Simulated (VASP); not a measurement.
An input for the unnamed code (written as the equivalent of a VASP run, and not itself run):

Unnamed-code input:
```yaml
crystal:
  lattice:
    - [3.6707237, 0.0000000, 0.0000000]
    - [-1.8353618, 3.1789403, 0.0000000]
    - [0.0000000, 0.0000000, 6.2471170]
  atoms:
    - { symbol: Sn, position: [0.0000000, 0.0000000, 0.0000000] }
    - { symbol: S, position: [0.3333330, 0.6666670, 0.2341300] }
    - { symbol: S, position: [0.6666670, 0.3333330, 0.7658700] }
kpoints:
  mp_grid: { grid: [6, 6, 3] }
hamiltonian:
  xc: r2scan
  pseudopotentials: { kind: paw }
scf:
  occupations: { method: gaussian, width: 0.05 }
  max_iter: 100
relax:
  max_steps: 60
  f_tol: 0.02
  cell: {}
output: { forces: true, stress: true, eigenvalues: true }
```

Task: Write the VASP files for the same calculation (r2SCAN).

Result: Several could match; the one computed here: 
**POSCAR**
```
SnS2
1.0
  3.6707236977   0.0000000000   0.0000000000
 -1.8353618488   3.1789402531   0.0000000000
  0.0000000000   0.0000000000   6.2471170082
Sn S
1 2
Cart
  0.0000000000   0.0000000000   0.0000000000
 -0.0000018353   2.1192945617   1.4626377038
  1.8353636842   1.0596456914   4.7844793044
```

**KPOINTS**
```
Automatic mesh
0
Gamma
6 6 3
0 0 0
```

### INCAR
```
ALGO = Normal
EDIFF = 1E-6
EDIFFG = -0.02
ENCUT = 480
IBRION = 2
ISIF = 3
ISMEAR = 0
LASPH = .TRUE.
LCHARG = .FALSE.
LMAXMIX = 4
LMIXTAU = .TRUE.
LREAL = .FALSE.
LWAVE = .FALSE.
METAGGA = R2SCAN
NELM = 100
NSW = 60
PREC = Accurate
SIGMA = 0.05
SYSTEM = SnS2
```

POTCAR, in this order: Sn_d S (PBE.64 set). Program: vasp_std.

Limits of the translation: each code has its own PAW files, so the cut-off isn't converted (ENCUT is set for VASP's; basis.ecutwfc is left out, and the unnamed code then takes the one that its files recommend); the unnamed code stops its SCF on the density residual and VASP on the energy change (EDIFF).

The compound is SnS2 in the 1T layered structure. It was relaxed first, which changed the volume by +7 %. The start is the result of an earlier pass.
